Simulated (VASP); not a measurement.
Level of theory: PBE GGA, VASP's PBE PAW potentials (set 64) (plane waves; VASP).

The input files of a VASP run:

### INCAR
```
ISMEAR = 0   ! Gaussian
BMIX = 1.0
LASPH = .True.
IMIX = 1
LREAL = .False.
ENCUT = 400
LCHARG = .False.
NELM = 100   ! most electronic steps
AMIX = 1.0
ALGO = Normal   ! blocked Davidson
GGA = PE
ISIF = 2   ! forces and stress, cell fixed
LWAVE = .False.
SIGMA = 0.05
EDIFF = 1E-6   ! SCF stop (eV)
PREC = Accurate
SYSTEM = P
```

### KPOINTS
```
Automatic mesh
0
Gamma
6 6 5
0 0 0
```

File POSCAR:
```
P
1
    1.6623170000    -5.1282310000     0.0000000000
    1.6623170000     5.1282310000     0.0000000000
    0.0000000000     0.0000000000     4.4100630000
P
4
Direct
  0.1017000000   0.8983000000   0.9194000000
  0.3983000000   0.6017000000   0.4194000000
  0.6017000000   0.3983000000   0.5806000000
  0.9054840000   0.1088840000   0.0806000000
```

POTCAR, in this order: P (PBE.64 set). Program: vasp_std.

Problem. What will the output report for the number of irreducible k-points (NKPTS), number of bands (NBANDS), largest plane-wave count, number of space-group operations, FFT grid (NGX, NGY, NGZ)?

Solution. 
number of irreducible k-points (NKPTS): 92
number of bands (NBANDS): 14
largest plane-wave count: 1394
number of space-group operations: 1
FFT grid (NGX, NGY, NGZ): 36 × 36 × 30

The compound is P in the black structure. The cell was not relaxed at this level, atoms are displaced from their ideal sites. The k-mesh is coarse (spacing up to 0.33 per Å, 2π included), so the numbers may not be converged in it. The run is one of a series of settings (AMIX = 1.0, BMIX = 1.0, IMIX = 1 against the base run), some of them coarse on purpose.
